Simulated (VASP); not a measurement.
Level of theory: PBE GGA, VASP's PBE PAW potentials (set 64) (plane waves; VASP 6.6.1).

VASP ran on this input.

### KPOINTS
```
Regular mesh
0
Gamma
6 6 6
```

INCAR:
```
SYSTEM = PbF2
PREC = Accurate; ENCUT = 600; LREAL = .FALSE.
LASPH = .TRUE.
EDIFF = 1E-7; NELM = 100; ALGO = Normal
LMAXMIX = 4
ISMEAR = 0; SIGMA = 0.05
GGA = PE
ISIF = 2
LWAVE = .FALSE.; LCHARG = .FALSE.
```

### POSCAR
```
PbF2
1
    0.0000000000     2.9970633668     2.8771808321
    2.8771808321     0.0000000000     2.8771808321
    2.8771808321     2.9970633668     0.0000000000
Pb F
1 2
Direct
  0.0000000000   1.0000000000   0.0000000000
  0.2500000000   0.2500000000   0.2500000000
  0.7500000000   0.7500000000   0.7500000000
```

POTCAR, in this order: Pb_d F (PBE.64 set). Program: vasp_std.

Output of the run:

**OSZICAR**
```
       N       E                     dE             d eps       ncg     rms          rms(c)
DAV:   1     0.317884855283E+03    0.31788E+03   -0.16540E+04  1090   0.197E+03
DAV:   2     0.116645976846E+02   -0.30622E+03   -0.29504E+03  1274   0.490E+02
DAV:   3    -0.152846567400E+02   -0.26949E+02   -0.26665E+02  1246   0.157E+02
DAV:   4    -0.160770154031E+02   -0.79236E+00   -0.79137E+00  1156   0.280E+01
DAV:   5    -0.161047846934E+02   -0.27769E-01   -0.27768E-01  1230   0.541E+00    0.791E+00
DAV:   6    -0.142574978933E+02    0.18473E+01   -0.97412E+00  1426   0.273E+01    0.257E+00
DAV:   7    -0.142576422269E+02   -0.14433E-03   -0.40331E-01  1090   0.458E+00    0.151E+00
DAV:   8    -0.142571457224E+02    0.49650E-03   -0.91400E-02  1084   0.400E+00    0.481E-01
DAV:   9    -0.142546038904E+02    0.25418E-02   -0.16533E-02  1326   0.113E+00    0.102E-01
DAV:  10    -0.142556971694E+02   -0.10933E-02   -0.12370E-03  1084   0.267E-01    0.269E-02
DAV:  11    -0.142557148299E+02   -0.17660E-04   -0.50406E-05  1146   0.733E-02    0.859E-03
DAV:  12    -0.142557225711E+02   -0.77413E-05   -0.15780E-05  1088   0.359E-02    0.339E-03
DAV:  13    -0.142557224376E+02    0.13356E-06   -0.80320E-07  1232   0.997E-03    0.114E-03
DAV:  14    -0.142557224442E+02   -0.65997E-08   -0.20081E-07   818   0.471E-03
   1 F= -.14255722E+02 E0= -.14255722E+02  d E =-.221317E-12
```

File OUTCAR:
```
------------------------ aborting loop because EDIFF is reached ----------------------------------------
  FORCE on cell =-STRESS in cart. coord.  units (eV):
  Direction    XX          YY          ZZ          XY          YZ          ZX
  --------------------------------------------------------------------------------------
  Total        2.2568426      1.6173329      2.2568426      0.0000000      0.0000000      0.0000000
  in kB       72.8704766     52.2215511     72.8704766      0.0000000      0.0000000      0.0000000
  external PRESSURE =      65.9875014 kB  Pullay stress =       0.0000000 kB
  volume of cell :       49.62
      direct lattice vectors                 reciprocal lattice vectors
     0.000000000  2.997063367  2.877180832    -0.173781222  0.166829973  0.173781222
     2.877180832  0.000000000  2.877180832     0.173781222 -0.166829973  0.173781222
     2.877180832  2.997063367  0.000000000     0.173781222  0.166829973 -0.173781222
 POSITION                                       TOTAL-FORCE (eV/Angst)
 -----------------------------------------------------------------------------------
      0.00000      0.00000      0.00000        -0.000000      0.000000     -0.000000
      1.43859      1.49853      1.43859        -0.000000     -0.000000     -0.000000
      4.31577      4.49560      4.31577         0.000000      0.000000      0.000000
 -----------------------------------------------------------------------------------
    total drift:                                0.000000      0.000000      0.000000
  FREE ENERGIE OF THE ION-ELECTRON SYSTEM (eV)
  ---------------------------------------------------
  free  energy   TOTEN  =       -14.2557224442 eV

  energy  without entropy=      -14.2557224442  energy(sigma->0) =      -14.25572244
```
(Selected blocks of OUTCAR.)

OUTCAR:
```
 val. band max:        2.5602963043   @ k =   0.5000  -0.1667   0.3333

 cond. band min:       6.8468209849   @ k =   0.5000   0.5000   0.0000


 Fermi energy:         2.7925827475

 k-point     1 :       0.0000    0.0000    0.0000
  band No.  band energies     occupation
      1     -19.0013      2.00000
      2     -18.2872      2.00000
      3     -12.0338      2.00000
      4     -12.0021      2.00000
      5     -12.0021      2.00000
      6     -11.9394      2.00000
      7     -11.9276      2.00000
      8      -2.1823      2.00000
      9      -0.3192      2.00000
     10      -0.3192      2.00000
     11      -0.2322      2.00000
     12       0.0201      2.00000
     13       0.3158      2.00000
     14       0.3158      2.00000
     15       9.2548      0.00000
     16       9.2548      0.00000
     17       9.4513      0.00000
     18      13.2650      0.00000

 k-point     2 :       0.1667    0.0000    0.0000
  band No.  band energies     occupation
      1     -18.9416      2.00000
      2     -18.3419      2.00000
      3     -12.0130      2.00000
      4     -11.9902      2.00000
      5     -11.9435      2.00000
      6     -11.9397      2.00000
      7     -11.9259      2.00000
      8      -2.7067      2.00000
      9      -0.4970      2.00000
     10      -0.3617      2.00000
     11      -0.3434      2.00000
     12       0.0906      2.00000
     13       0.2579      2.00000
     14       0.9783      2.00000
     15       8.4650      0.00000
     16       9.5157      0.00000
     17       9.6217      0.00000
     18      14.7353      0.00000

 k-point     3 :       0.3333    0.0000    0.0000
  band No.  band energies     occupation
      1     -18.7989      2.00000
      2     -18.4697      2.00000
      3     -11.9967      2.00000
      4     -11.9826      2.00000
      5     -11.9235      2.00000
      6     -11.9101      2.00000
      7     -11.8183      2.00000
      8      -3.4092      2.00000
      9      -0.7690      2.00000
...
```

Unless said otherwise, spin-orbit coupling is left out, though it shifts the bands of the heavy elements here.

The compound is PbF2 in the fluorite structure, the β form. This cell was strained or had an atom moved on purpose.
